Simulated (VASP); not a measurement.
Method: LDA (Ceperley-Alder, Perdew-Zunger), VASP's LDA PAW potentials (set 64) (plane waves; VASP).

The input files of a VASP run:

**INCAR**
```
! general
SYSTEM =Ga2O3
PREC   =Accurate
ENCUT  =620
LREAL  =.False.
LASPH  =.True.

! electronic loop
EDIFF  =1E-6   ! SCF stop (eV)
NELM   =100   ! most electronic steps
ALGO   =Normal   ! blocked Davidson
LMAXMIX=4

! smearing
ISMEAR =0
SIGMA  =0.05   ! width (eV)

! ions
IBRION =2
NSW    =40
ISIF   =4   ! ions and shape, fixed volume
EDIFFG =-0.005

! output
LWAVE  =.False.
LCHARG =.False.
```

POSCAR:
```
Ga2O3
1
    4.4785731229    -2.3780360466    -0.0038024742
    4.4785731229     2.3780360466    -0.0038024742
    3.2192120262     0.0000000000     3.9178263227
Ga O
4 6
Direct
  0.8556724350   0.8556724350   0.8556724350
  0.3556724350   0.3556724350   0.3556724350
  0.1443275650   0.1443275650   0.1443275650
  0.6443275650   0.6443275650   0.6443275650
  0.4474255976   0.0525744024   0.7500000000
  0.0525744024   0.7500000000   0.4474255976
  0.5525744024   0.9474255976   0.2500000000
  0.2500000000   0.5525744024   0.9474255976
  0.9474255976   0.2500000000   0.5525744024
  0.7500000000   0.4474255976   0.0525744024
```

### KPOINTS
```
kpoints
0
Gamma
6 6 6
```

POTCAR, in this order: Ga_d O (LDA.64 set). Program: vasp_std.

Output of the run:

File OUTCAR:
```
 ion  position               nearest neighbor table
   1  0.856  0.856  0.856-   9 1.84   7 1.84   8 1.84  10 1.97   6 1.97   5 1.97   4 2.70   3 2.80
                             3 2.80   3 2.80
   2  0.356  0.356  0.356-  10 1.84   5 1.84   6 1.84   9 1.97   8 1.97   7 1.97   3 2.70   4 2.80
                             4 2.80   4 2.80
   3  0.144  0.144  0.144-   6 1.84   5 1.84  10 1.84   8 1.97   9 1.97   7 1.97   2 2.70   1 2.80
                             1 2.80   1 2.80
   4  0.644  0.644  0.644-   8 1.84   7 1.84   9 1.84   6 1.97  10 1.97   5 1.97   1 2.70   2 2.80
                             2 2.80   2 2.80
   5  0.447  0.053  0.750-   2 1.84   3 1.84   1 1.97   4 1.97
   6  0.053  0.750  0.447-   3 1.84   2 1.84   4 1.97   1 1.97
   7  0.553  0.947  0.250-   1 1.84   4 1.84   3 1.97   2 1.97
   8  0.250  0.553  0.947-   4 1.84   1 1.84   3 1.97   2 1.97
   9  0.947  0.250  0.553-   1 1.84   4 1.84   2 1.97   3 1.97
  10  0.750  0.447  0.053-   2 1.84   3 1.84   1 1.97   4 1.97
  LATTYP: Found a trigonal (rhomboedric) cell.
 ALAT       =     5.0707679019
 COS(alpha) =     0.5601350093
 Subroutine PRICEL returns:
 Original cell was already a primitive cell.
 Subroutine GETGRP returns: Found 12 space group operations
The static configuration has the point symmetry S_6 .
 The point group associated with its full space group is D_3d.
The dynamic configuration has the point symmetry S_6 .
 Subroutine INISYM returns: Found 12 space group operations
 Subroutine IBZKPT returns following result:
 Found     32 irreducible k-points:

 Following reciprocal coordinates:
            Coordinates               Weight
  0.000000  0.000000  0.000000      1.000000
  0.166667 -0.000000  0.000000      6.000000
  0.333333 -0.000000 -0.000000      6.000000
  0.500000 -0.000000  0.000000      3.000000
  0.166667  0.166667 -0.000000      6.000000
  0.333333  0.166667 -0.000000     12.000000
  0.500000  0.166667 -0.000000     12.000000
 -0.333333  0.166667  0.000000     12.000000
 -0.166667  0.166667  0.000000      6.000000
  0.333333  0.333333 -0.000000      6.000000
...
```

OSZICAR:
```
       N       E                     dE             d eps       ncg     rms          rms(c)
DAV:   1     0.130939666324E+04    0.13094E+04   -0.45112E+04  3960   0.368E+03
DAV:   2     0.218666584271E+03   -0.10907E+04   -0.10412E+04  3376   0.917E+02
DAV:   3    -0.535758037300E+02   -0.27224E+03   -0.26581E+03  3736   0.298E+02
DAV:   4    -0.752979120144E+02   -0.21722E+02   -0.21515E+02  4084   0.904E+01
DAV:   5    -0.761436618918E+02   -0.84575E+00   -0.84355E+00  4464   0.183E+01    0.175E+01
DAV:   6    -0.670283588772E+02    0.91153E+01   -0.30567E+01  6212   0.717E+01    0.435E+00
DAV:   7    -0.671252398023E+02   -0.96881E-01   -0.43221E+00  3652   0.112E+01    0.317E+00
DAV:   8    -0.670355269164E+02    0.89713E-01   -0.63122E-01  5504   0.861E+00    0.131E+00
DAV:   9    -0.669955305038E+02    0.39996E-01   -0.28367E-01  5420   0.703E+00    0.217E-01
DAV:  10    -0.669956175148E+02   -0.87011E-04   -0.18431E-02  4836   0.136E+00    0.554E-02
DAV:  11    -0.669957199879E+02   -0.10247E-03   -0.18282E-03  4040   0.475E-01    0.198E-02
DAV:  12    -0.669957324255E+02   -0.12438E-04   -0.28979E-04  4280   0.196E-01    0.920E-03
DAV:  13    -0.669957340849E+02   -0.16593E-05   -0.39772E-05  4044   0.683E-02    0.602E-03
DAV:  14    -0.669957339040E+02    0.18081E-06   -0.69197E-06  3752   0.291E-02
   1 F= -.66995734E+02 E0= -.66995734E+02  d E =-.669957E+02
       N       E                     dE             d eps       ncg     rms          rms(c)
DAV:   1    -0.670552443445E+02   -0.59510E-01   -0.22625E+00  3556   0.885E+00    0.155E+00
DAV:   2    -0.670289729940E+02    0.26271E-01   -0.84604E-02  4252   0.297E+00    0.930E-01
DAV:   3    -0.670113557160E+02    0.17617E-01   -0.20658E-02  5444   0.169E+00    0.565E-02
DAV:   4    -0.670119734669E+02   -0.61775E-03   -0.70101E-03  3560   0.685E-01    0.445E-02
DAV:   5    -0.670119414938E+02    0.31973E-04   -0.25741E-04  4804   0.128E-01    0.179E-02
DAV:   6    -0.670119420523E+02   -0.55851E-06   -0.40403E-05  4432   0.624E-02    0.636E-03
DAV:   7    -0.670119418948E+02    0.15745E-06   -0.30645E-06  3388   0.192E-02
   2 F= -.67011942E+02 E0= -.67011942E+02  d E =-.162080E-01
       N       E                     dE             d eps       ncg     rms          rms(c)
DAV:   1    -0.670238125140E+02   -0.11870E-01   -0.51703E-01  3576   0.423E+00    0.739E-01
DAV:   2    -0.670177691018E+02    0.60434E-02   -0.19384E-02  4248   0.143E+00    0.444E-01
DAV:   3    -0.670137351771E+02    0.40339E-02   -0.47659E-03  5484   0.798E-01    0.270E-02
DAV:   4    -0.670138667000E+02   -0.13152E-03   -0.15051E-03  3516   0.317E-01    0.207E-02
DAV:   5    -0.670138601116E+02    0.65884E-05   -0.57422E-05  4772   0.588E-02    0.787E-03
DAV:   6    -0.670138601545E+02   -0.42901E-07   -0.78479E-06  3628   0.268E-02
   3 F= -.67013860E+02 E0= -.67013860E+02  d E =-.181263E-01
       N       E                     dE             d eps       ncg     rms          rms(c)
DAV:   1    -0.670142349807E+02   -0.37487E-03   -0.12082E+00  4236   0.572E+00    0.209E-01
DAV:   2    -0.670173123332E+02   -0.30774E-02   -0.37149E-02  4452   0.136E+00    0.120E-01
DAV:   3    -0.670170433689E+02    0.26896E-03   -0.10216E-03  4892   0.248E-01    0.219E-02
DAV:   4    -0.670170575216E+02   -0.14153E-04   -0.20931E-04  3600   0.103E-01    0.872E-03
DAV:   5    -0.670170558702E+02    0.16514E-05   -0.96982E-06  4376   0.228E-02    0.420E-03
DAV:   6    -0.670170555792E+02    0.29104E-06   -0.22815E-06  2692   0.131E-02
   4 F= -.67017056E+02 E0= -.67017056E+02  d E =-.319542E-02
       N       E                     dE             d eps       ncg     rms          rms(c)
DAV:   1    -0.670170380345E+02    0.17836E-04   -0.73955E-02  4260   0.141E+00    0.513E-02
DAV:   2    -0.670172048024E+02   -0.16677E-03   -0.20602E-03  4424   0.329E-01    0.296E-02
DAV:   3    -0.670171885628E+02    0.16240E-04   -0.64288E-05  5000   0.606E-02    0.498E-03
DAV:   4    -0.670171894338E+02   -0.87106E-06   -0.12272E-05  3604   0.257E-02    0.216E-03
DAV:   5    -0.670171893311E+02    0.10272E-06   -0.43045E-07  2080   0.581E-03
   5 F= -.67017189E+02 E0= -.67017189E+02  d E =-.332918E-02
       N       E                     dE             d eps       ncg     rms          rms(c)
DAV:   1    -0.670161377966E+02    0.10516E-02   -0.96810E-01  3404   0.498E+00    0.239E-01
DAV:   2    -0.670184219462E+02   -0.22841E-02   -0.34297E-02  4676   0.126E+00    0.150E-01
DAV:   3    -0.670179745255E+02    0.44742E-03   -0.11804E-03  4212   0.259E-01    0.722E-02
DAV:   4    -0.670178832086E+02    0.91317E-04   -0.42637E-04  4968   0.157E-01    0.129E-02
DAV:   5    -0.670178885144E+02   -0.53058E-05   -0.10033E-04  3612   0.746E-02    0.705E-03
DAV:   6    -0.670178881558E+02    0.35865E-06   -0.37295E-06  3532   0.186E-02
   6 F= -.67017888E+02 E0= -.67017888E+02  d E =-.698825E-03
       N       E                     dE             d eps       ncg     rms          rms(c)
DAV:   1    -0.670179017896E+02   -0.13275E-04   -0.83323E-02  3404   0.146E+00    0.702E-02
DAV:   2    -0.670180945411E+02   -0.19275E-03   -0.29141E-03  4680   0.367E-01    0.440E-02
DAV:   3    -0.670180554410E+02    0.39100E-04   -0.10163E-04  4236   0.728E-02    0.206E-02
DAV:   4    -0.670180481326E+02    0.73084E-05   -0.33728E-05  4708   0.424E-02    0.378E-03
DAV:   5    -0.670180485008E+02   -0.36825E-06   -0.79948E-06  3564   0.209E-02
   7 F= -.67018049E+02 E0= -.67018049E+02  d E =-.859170E-03
```

OUTCAR:
```
------------------------ aborting loop because EDIFF is reached ----------------------------------------
  FORCE on cell =-STRESS in cart. coord.  units (eV):
  Direction    XX          YY          ZZ          XY          YZ          ZX
  --------------------------------------------------------------------------------------
  Total       20.5296129     20.5197318     20.5207452     -0.0000000      0.0000000      0.0031799
  in kB      393.8720737    393.6824985    393.7019426     -0.0000000      0.0000000      0.0610090
  external PRESSURE =     393.7521716 kB  Pullay stress =       0.0000000 kB
  volume of cell :       83.51
      direct lattice vectors                 reciprocal lattice vectors
     4.422190919 -2.395658538 -0.032594327     0.112399342 -0.208710879 -0.090465143
     4.422190919  2.395658538 -0.032594327     0.112399342  0.208710879 -0.090465143
     3.153497633 -0.000000000  3.918095399     0.001870083  0.000000000  0.253720902
 POSITION                                       TOTAL-FORCE (eV/Angst)
 -----------------------------------------------------------------------------------
     10.28385     -0.00000      3.30248         0.000882      0.000000      0.000283
      4.28491     -0.00000      1.37602         0.000882      0.000000      0.000283
      1.71403     -0.00000      0.55043        -0.000882      0.000000     -0.000283
      7.71297     -0.00000      2.47688        -0.000882      0.000000     -0.000283
      4.57622     -0.94870      2.92227         0.000000      0.000761      0.000000
      4.95936      1.67218      1.72918         0.000201     -0.000380     -0.000627
      7.42166      0.94870      0.93063         0.000000     -0.000761      0.000000
      6.53611      0.72348      3.68823         0.000201      0.000380     -0.000627
      7.03852     -1.67218      2.12373        -0.000201      0.000380      0.000627
      5.46177     -0.72348      0.16468        -0.000201     -0.000380      0.000627
 -----------------------------------------------------------------------------------
    total drift:                                0.000000     -0.000000      0.000000
  FREE ENERGIE OF THE ION-ELECTRON SYSTEM (eV)
  ---------------------------------------------------
  free  energy   TOTEN  =       -67.0180485008 eV

  energy  without entropy=      -67.0180485008  energy(sigma->0) =      -67.01804850

 reached required accuracy - stopping structural energy minimisation
```
(Selected blocks of OUTCAR.)

### CONTCAR
```
Ga2O3
   1.00000000000000
     4.4221909186057795   -2.3956585376167623   -0.0325943269254142
     4.4221909186057795    2.3956585376167623   -0.0325943269254142
     3.1534976332527345   -0.0000000000000000    3.9180953989313885
  Ga              O
     4     6
Direct
     0.8571389630554748    0.8571389630554748    0.8571389630175017
     0.3571389630554749    0.3571389630554749    0.3571389630175017
     0.1428610369445252    0.1428610369445252    0.1428610369824984
     0.6428610369445252    0.6428610369445252    0.6428610369824983
     0.4480037007323151    0.0519962992676849    0.7500000000000000
     0.0519962992796185    0.7500000000119337    0.4480037007160930
     0.5519962992676849    0.9480037007323151    0.2500000000000000
     0.2500000000119336    0.5519962992796186    0.9480037007160930
     0.9480037007203814    0.2499999999880664    0.5519962992839070
     0.7499999999880663    0.4480037007203816    0.0519962992839071
```

The compound is Ga2O3 in the corundum structure, the α form, metastable at ambient pressure, where monoclinic β is stable; compression favours the denser α form. This cell is one point of a volume scan, at 0.88 of the reference volume. Symmetry was kept, so distortions that lower it aren't found.
